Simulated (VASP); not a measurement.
# Pb (Lead) with PBE: from relaxation to properties, part 2 of 4

What structure and properties does PBE give Pb (Lead), and how near are they to the measured ones? The start is a cell from a database of measured crystal structures.

VASP 6.6.1; PBE; plane waves and PAW (Pb_d).

Still holding for the runs below: The k-mesh is coarse for a metal.

So far. Step 2 (Relaxing cell and atoms (PBE)): It ends with forces that vanish by symmetry and a pressure of 0.03 GPa. The volume lies +6.0 % from that of the database's start. Step 3 (Second relaxation): It ends with forces that vanish by symmetry and a pressure of -0.03 GPa. The relaxed cell has a = 5.054 Å (conventional setting).

## 4. Density, ELF and potential (PBE)

A single point on the relaxed cell gives a clean self-consistent state, with density, ELF and potential written out.

INCAR

```
SYSTEM = Pb
PREC = Accurate
ENCUT = 400
EDIFF = 1E-06
NELM = 100
ISMEAR = 1
SIGMA = 0.2
LREAL = .FALSE.
ALGO = Normal
GGA = PE
NBANDS = 13
LORBIT = 11
LWAVE = .FALSE.
LCHARG = .TRUE.
ISIF = 2
LELF = .TRUE.
LVHAR = .TRUE.
```

POSCAR

```
Pb
1.0
    0.0000000000      2.5268249793      2.5268249793
    2.5268249793      0.0000000000      2.5268249793
    2.5268249793      2.5268249793      0.0000000000
Pb
1
Direct
    0.0000000000      0.0000000000      0.0000000000
```

KPOINTS

```
Automatic mesh
0
Gamma
7 7 7
0 0 0
```

The projector-augmented-wave data sets are Pb_d (PBE family, release 64).

The run is started by

```bash
$ mpirun -np 2 vasp_std
```

The program printed:

```text
[banner, memory and clock lines left out]
running    2 mpi-ranks, on    1 nodes
 distrk:  each k-point on    2 cores,    1 groups
 distr:  one band on    1 cores,    2 groups

 POSCAR found type information on POSCAR Pb
 POSCAR found :  1 types and       1 ions
 LDA part: xc-table for (Slater+PW92), standard interpolation
|                                                                             |
|           W    W    AA    RRRRR   N    N  II  N    N   GGGG   !!!           |
|           W    W   A  A   R    R  NN   N  II  NN   N  G    G  !!!           |
|           W    W  A    A  R    R  N N  N  II  N N  N  G       !!!           |
|           W WW W  AAAAAA  RRRRR   N  N N  II  N  N N  G  GGG   !            |
|           WW  WW  A    A  R   R   N   NN  II  N   NN  G    G                |
|           W    W  A    A  R    R  N    N  II  N    N   GGGG   !!!           |
|                                                                             |
|     The number of bands has been changed from the values supplied in        |
|     The orbitals not found in the WAVECAR file will be initialized with     |
|     random numbers, which is usually adequate. For correlated               |
|     calculations, however, you should redo the groundstate calculation.     |
|     I found NBANDS = 13. Now, NBANDS = 14.                                  |
|                                                                             |

 POSCAR, INCAR and KPOINTS ok, starting setup
 FFT: planning ... GRIDC
 FFT: planning ... GRID_SOFT
 FFT: planning ... GRID
 WAVECAR not read
 entering main loop
       N       E                     dE             d eps       ncg     rms          rms(c)
DAV:   1     0.102740753932E+03    0.10274E+03   -0.59621E+03   578   0.955E+02
DAV:   2     0.165324701475E+01   -0.10109E+03   -0.97828E+02   614   0.280E+02
DAV:   3    -0.347037158956E+01   -0.51236E+01   -0.51143E+01   710   0.677E+01
DAV:   4    -0.358345489600E+01   -0.11308E+00   -0.11306E+00   696   0.107E+01
DAV:   5    -0.358751004352E+01   -0.40551E-02   -0.40548E-02   772   0.179E+00    0.462E-01
DAV:   6    -0.358016929691E+01    0.73407E-02   -0.10672E-02   706   0.167E+00    0.235E-01
DAV:   7    -0.357861290380E+01    0.15564E-02   -0.47807E-03   728   0.103E+00    0.856E-02
DAV:   8    -0.357862442438E+01   -0.11521E-04   -0.39891E-04   758   0.296E-01    0.101E-02
DAV:   9    -0.357862280672E+01    0.16177E-05   -0.10469E-05   740   0.508E-02    0.473E-03
DAV:  10    -0.357862233969E+01    0.46703E-06   -0.10502E-06   688   0.976E-03
   1 F= -.35786223E+01 E0= -.35787753E+01  d E =0.458859E-03
```

Run time: 1.8 s. Hardware: 2 MPI ranks of Intel Xeon 6975P-C (Granite Rapids), shared host; peak memory 0.22 GiB.

OUTCAR, selected parts (step 4):

```text
  LATTYP: Found a face centered cubic cell.
 ALAT       =     5.0536499586

The static configuration has the point symmetry O_h .

 Found     20 irreducible k-points:

   k-points           NKPTS =     20   k-points in BZ     NKDIM =     20   number of bands    NBANDS=     14

   ENCUT  =  400.0 eV  29.40 Ry    5.42 a.u.   5.83  5.83  5.83*2*pi/ulx,y,z

   NELECT =      14.0000    total number of electrons

 E-fermi :   6.5048

 k-point     1 :       0.0000    0.0000    0.0000
  band No.  band energies     occupation
    ...
      2     -10.4177      2.00000
      3     -10.4177      2.00000
      4     -10.3018      2.00000
      5     -10.3018      2.00000
      6      -4.7398      2.00000
      7      13.5444      0.00000
      8      13.5444      0.00000
      9      13.5444      0.00000
     10      16.3234      0.00000
     11      17.1601      0.00000
    ...

 k-point     2 :       0.1429    0.0000    0.0000
  band No.  band energies     occupation
    ...
      2     -10.3975      2.00000
      3     -10.3975      2.00000
      4     -10.2999      2.00000
      5     -10.2999      2.00000
      6      -4.3725      2.00000
      7      10.3730     -0.00000
      8      13.1375      0.00000
      9      13.1375      0.00000
     10      15.6652      0.00000
     11      18.7258      0.00000
    ...

  Total       -0.0042479     -0.0042479     -0.0042479      0.0000000      0.0000000      0.0000000
  in kB       -0.2109262     -0.2109262     -0.2109262      0.0000000      0.0000000      0.0000000
  external PRESSURE =      -0.2109262 kB  Pullay stress =       0.0000000 kB

  energy-cutoff  :      400.00
  volume of cell :       32.27
      direct lattice vectors                 reciprocal lattice vectors
     0.000000000  2.526824979  2.526824979    -0.197876784  0.197876784  0.197876784
     2.526824979  0.000000000  2.526824979     0.197876784 -0.197876784  0.197876784
     2.526824979  2.526824979  0.000000000     0.197876784  0.197876784 -0.197876784

 POSITION                                       TOTAL-FORCE (eV/Angst)
 -----------------------------------------------------------------------------------
      0.00000      0.00000      0.00000        -0.000000      0.000000     -0.000000
 -----------------------------------------------------------------------------------
    total drift:                               -0.000000      0.000000     -0.000000

  FREE ENERGIE OF THE ION-ELECTRON SYSTEM (eV)
  ---------------------------------------------------
  free  energy   TOTEN  =        -3.5786223397 eV

  energy  without entropy=       -3.5790811984  energy(sigma->0) =       -3.57877529

[... 5 parts as in an earlier step ...]

[... 5 further parts left out ...]
```

Numbers from this step:

| Quantity | Value |
| --- | --- |
| SCF cycles | 10 |
| bands | 14 |
| pressure | -0.02109 GPa |

Valence electrons inside each PAW sphere by angular momentum. Sphere charges, by row:

| atom | s (e) | p (e) | d (e) | tot (e) |
| --- | --- | --- | --- | --- |
| Pb1 | 1.41 | 0.715 | 9.806 | 11.93 |

ELF in the ac plane of the conventional cell at fractional y = 0.000, with atoms of Pb within 0.2 Å of it. It is the smooth field of the valence electrons, not physical close to the nuclei.

Ten even steps from '0' (0.11) to '9' (0.46), each cell a mean:
```
13974100026972
69963111124897
99642344323589
65324678753346
22236999985222
00259932697310
00269616298410
00269721397410
11248976996311
43235899964234
87533466532467
99852222223699
26973100025993
62984100026961
```
Columns run along a (5.1 Å), rows up along c (5.1 Å), edges of the conventional cell, whose origin can differ from the input's. Atoms in or near the plane, at fractional coordinates: Pb at (0.00, 0.00), Pb at (0.50, 0.50).

Valence density in the ac plane of the conventional cell at fractional y = 0.000, with atoms of Pb within 0.2 Å of it. It is the smooth field of the valence electrons, not physical close to the nuclei.

Ten even steps from '0' (0.0 e/Å³) to '9' (7.5 e/Å³), each cell a mean:
```
85100000000037
32000000000013
10000000000000
00000000000000
00000012100000
00000256310000
00001389620000
00000378510000
00000133200000
00000001000000
00000000000000
21000000000001
63100000000025
96200000000138
```
Columns run along a (5.1 Å), rows up along c (5.1 Å), edges of the conventional cell, whose origin can differ from the input's. Atoms in or near the plane, at fractional coordinates: Pb at (0.00, 0.00), Pb at (0.50, 0.50).

Electrostatic potential energy in the ac plane of the conventional cell at fractional y = 0.000, with atoms of Pb within 0.2 Å of it. With pseudopotentials it is smooth inside the atoms' cores, unlike the true potential.

Ten even steps from '_' (-88 eV) to '@' (3 eV), each cell a mean:
```
__..++@@@@@@@@@@@@@@@@##--__
::==##@@@@@@@@@@@@@@@@%%**--
##%%@@@@@@@@@@@@@@@@@@@@%%##
@@@@@@@@@@@@@@%%@@@@@@@@@@@@
@@@@@@@@@@##++++**%%@@@@@@@@
@@@@@@@@%%==....--**@@@@@@@@
@@@@@@@@##::____..++%%@@@@@@
@@@@@@@@##--____..++@@@@@@@@
@@@@@@@@%%**--::==##@@@@@@@@
@@@@@@@@@@%%####%%@@@@@@@@@@
%%@@@@@@@@@@@@@@@@@@@@@@@@@@
++**%%@@@@@@@@@@@@@@@@@@##++
..--**@@@@@@@@@@@@@@@@%%==..
__..++%%@@@@@@@@@@@@@@##::__
```
Columns run along a (5.1 Å; values clipped at the 3rd and 97th percentile), rows up along c (5.1 Å), edges of the conventional cell, whose origin can differ from the input's. Atoms in or near the plane, at fractional coordinates: Pb at (0.00, 0.00), Pb at (0.50, 0.50).

In this run the pressure is -0.02 GPa, small enough to go on.

## 5. Bands along the symmetry lines (PBE)

The mesh alone shows little of the dispersion and can miss band extrema, so KPOINTS_OPT adds a path through the symmetry points after the self-consistent cycle.

INCAR

```
SYSTEM = Pb
PREC = Accurate
ENCUT = 400
EDIFF = 1E-06
NELM = 100
ISMEAR = 1
SIGMA = 0.2
LREAL = .FALSE.
ALGO = Normal
GGA = PE
NBANDS = 18
LORBIT = 11
LWAVE = .FALSE.
LCHARG = .FALSE.
KPAR = 2
```

POSCAR is that of step 4.

KPOINTS is that of step 4.

KPOINTS_OPT

```
Line mode
16
Line-mode
Reciprocal
  0.00000000   0.00000000   0.00000000 GAMMA
  0.50000000   0.00000000   0.50000000 X

  0.50000000   0.00000000   0.50000000 X
  0.50000000   0.25000000   0.75000000 W

  0.50000000   0.25000000   0.75000000 W
  0.37500000   0.37500000   0.75000000 K

  0.37500000   0.37500000   0.75000000 K
  0.00000000   0.00000000   0.00000000 GAMMA

  0.00000000   0.00000000   0.00000000 GAMMA
  0.50000000   0.50000000   0.50000000 L

  0.50000000   0.50000000   0.50000000 L
  0.62500000   0.25000000   0.62500000 U

  0.62500000   0.25000000   0.62500000 U
  0.50000000   0.25000000   0.75000000 W

  0.50000000   0.25000000   0.75000000 W
  0.50000000   0.50000000   0.50000000 L

  0.50000000   0.50000000   0.50000000 L
  0.37500000   0.37500000   0.75000000 K

  0.62500000   0.25000000   0.62500000 U
  0.50000000   0.00000000   0.50000000 X
```

The run is started by

```bash
$ mpirun -np 2 vasp_std
```

The program printed:

```text
[... set-up lines as in an earlier step ...]
 entering main loop
       N       E                     dE             d eps       ncg     rms          rms(c)
DAV:   1     0.110338724568E+03    0.11034E+03   -0.56197E+03   746   0.758E+02
DAV:   2     0.300322483793E+01   -0.10734E+03   -0.10070E+03   772   0.231E+02
DAV:   3    -0.344856133749E+01   -0.64518E+01   -0.64162E+01   882   0.609E+01
DAV:   4    -0.358271045268E+01   -0.13415E+00   -0.13408E+00   954   0.868E+00
DAV:   5    -0.358755447455E+01   -0.48440E-02   -0.48436E-02   954   0.164E+00    0.462E-01
DAV:   6    -0.358015445546E+01    0.74000E-02   -0.88619E-03   920   0.131E+00    0.236E-01
DAV:   7    -0.357861076782E+01    0.15437E-02   -0.39528E-03   946   0.790E-01    0.862E-02
DAV:   8    -0.357862289884E+01   -0.12131E-04   -0.36617E-04   962   0.220E-01    0.962E-03
DAV:   9    -0.357862282109E+01    0.77756E-07   -0.67305E-06  1044   0.314E-02
   1 F= -.35786228E+01 E0= -.35787760E+01  d E =0.459664E-03
 Start KPOINTS_OPT (optional k-point list driver)
k-point batch [1-20\160]
       N       E                     dE             ncg
DAV:   1     0.372428191456E+03   -0.61834E+04      748
DAV:   2    -0.172759600009E+04   -0.21000E+04      744
DAV:   3    -0.185566822061E+04   -0.12807E+03      936
DAV:   4    -0.185844656140E+04   -0.27783E+01      946
DAV:   5    -0.185853784954E+04   -0.91288E-01     1020
DAV:   6    -0.185854075458E+04   -0.29050E-02      916
DAV:   7    -0.185854088194E+04   -0.12736E-03     1010
DAV:   8    -0.185854088241E+04   -0.47395E-06      776
[...]
k-point batch [141-160\160]
       N       E                     dE             ncg
DAV:   1     0.297661998275E+03   -0.98672E+04      780
DAV:   2    -0.178543677118E+04   -0.20831E+04      796
DAV:   3    -0.190858479389E+04   -0.12315E+03      962
DAV:   4    -0.191114181137E+04   -0.25570E+01     1000
DAV:   5    -0.191124053771E+04   -0.98726E-01     1064
DAV:   6    -0.191124335528E+04   -0.28176E-02     1094
DAV:   7    -0.191124340295E+04   -0.47674E-04     1056
DAV:   8    -0.191124340478E+04   -0.18319E-05      858
DAV:   9    -0.191124340482E+04   -0.41099E-07      760
```

Wall time 6.8 s (2 MPI ranks); peak memory 0.26 GiB.

From OUTCAR (step 5):

```text
   k-points           NKPTS =     20   k-points in BZ     NKDIM =     20   number of bands    NBANDS=     18

   NELECT =      14.0000    total number of electrons

 E-fermi :   6.5048

 k-point     1 :       0.0000    0.0000    0.0000
  band No.  band energies     occupation
    ...
      2     -10.4184      2.00000
      3     -10.4184      2.00000
      4     -10.3025      2.00000
      5     -10.3025      2.00000
      6      -4.7399      2.00000
      7      13.5440      0.00000
      8      13.5440      0.00000
      9      13.5440      0.00000
     10      16.3240      0.00000
     11      17.1605      0.00000
    ...

  Total       -0.0066474     -0.0066474     -0.0066474     -0.0000000     -0.0000000     -0.0000000
  in kB       -0.3300701     -0.3300701     -0.3300701     -0.0000000     -0.0000000     -0.0000000
  external PRESSURE =      -0.3300701 kB  Pullay stress =       0.0000000 kB

 POSITION                                       TOTAL-FORCE (eV/Angst)
 -----------------------------------------------------------------------------------
      0.00000      0.00000      0.00000         0.000000     -0.000000      0.000000
 -----------------------------------------------------------------------------------
    total drift:                                0.000000      0.000000     -0.000000

  FREE ENERGIE OF THE ION-ELECTRON SYSTEM (eV)
  ---------------------------------------------------
  free  energy   TOTEN  =        -3.5786228211 eV

  energy  without entropy=       -3.5790824854  energy(sigma->0) =       -3.57877604

[... 8 parts as in an earlier step ...]

[... 8 further parts left out ...]
```

Spin-orbit coupling is off here; with elements this heavy it splits and shifts levels by tenths of an eV or more.

This step gave:

```yaml
scf_cycles: 9
bands: 18
pressure: -0.03301 GPa
```

Electronic bands along the path, in eV, zero at the Fermi level; # counts the bands kept:

```
          point      #1     #2     #3    #4     #5     #6
              Γ  -11.24   7.04   7.04  7.04   9.82  10.66
0.53 of the way   -9.56   1.64   3.65  3.65   7.30   7.41
              X   -6.70  -2.93   2.08  2.08   5.30   6.56
0.53 of the way   -6.65  -2.40   0.61  0.98   7.61   8.64
              W   -6.61  -1.15  -1.15  0.42  10.48  11.92
0.47 of the way   -6.70  -1.76  -0.89  1.41   8.43  11.22
              K   -6.78  -2.00  -1.01  2.94   6.39  11.07
0.47 of the way   -9.38   0.22   1.96  6.15   9.15  11.31
              Γ  -11.24   7.04   7.04  7.04   9.82  10.66
0.47 of the way  -10.27   1.23   6.16  6.16   8.85  11.53
              L   -7.97  -3.80   5.35  5.35   9.03   9.29
0.47 of the way   -7.61  -3.24   2.11  4.35   7.59  11.79
              U   -6.78  -2.00  -1.01  2.94   6.39  11.07
0.53 of the way   -6.70  -1.76  -0.89  1.41   8.43  11.22
              W   -6.61  -1.15  -1.15  0.42  10.48  11.92
0.47 of the way   -7.36  -2.83   1.13  3.01   8.71  10.71
              L   -7.97  -3.80   5.35  5.35   9.03   9.29
0.47 of the way   -7.61  -3.24   2.11  4.35   7.59  11.79
              K   -6.78  -2.00  -1.01  2.94   6.39  11.07
      jump to U   -6.78  -2.00  -1.01  2.94   6.39  11.07
0.47 of the way   -6.69  -2.66   0.58  2.33   5.91   8.13
              X   -6.70  -2.93   2.08  2.08   5.30   6.56
```

The electronic bands as a text plot (rows in eV, shown from -8.0 to 6.6 only):

```
    6.3 | *      *           *     * **        *             **
    5.7 | **   ** *             *      ***                     **
    5.0 |  *     *          *   *         **           ****
    4.4 |   *              *   *    *       *         ** * *
    3.8 |    *            *                * *              *
    3.2 |   * *          *    *               *      **   *  *
    2.6 |      *        *      *               *              *
    2.0 |       ***          **      *      *   *   *          **
    1.4 |    *     *   *                           * *     *
    0.8 |     *     * *     *                    *             *
    0.2 |           **     * *        *      *    * *       *
   -0.4 |            *                             *          *
   -1.0 |      *      *** * *                 *****          *
   -1.6 |            *** ***           *        ** *
   -2.2 |       *   *   *                     **    *       ***
   -2.8 |        ***                    *    *       *     *   **
   -3.4 |                                * **         ** **
   -4.1 |                                 *             *
   -4.7 |
   -5.3 |
   -5.9 |
   -6.5 |        ********                      ****           ***
   -7.1 |       *        **                  **    **       **
   -7.7 |                  *              ***        *******
         Γ       X    W  K        Γ      L     U  W     L   K|U X
```

There is no gap at this level.

(Continued in part 3 of 4.)

[Lines on the potential files, build, host, timing and source positions are cut from VASP's logs without a mark.]

[Logs are printed without paths, hosts, clocks, repeated set-up lines and the standing remarks that a program may print on its own settings, such as how far it seeks lower states.]

[Hosts, paths, dates, database ids (printed as entryN), source tags and the programs' standing remarks are cut or masked in the printed files.]

[A measured line is paired with the nearest computed mode of its activity, which favours agreement.]

[In band tables of VASP the shares of atoms and orbitals are scaled to a sum of 1 inside the atoms' spheres.]
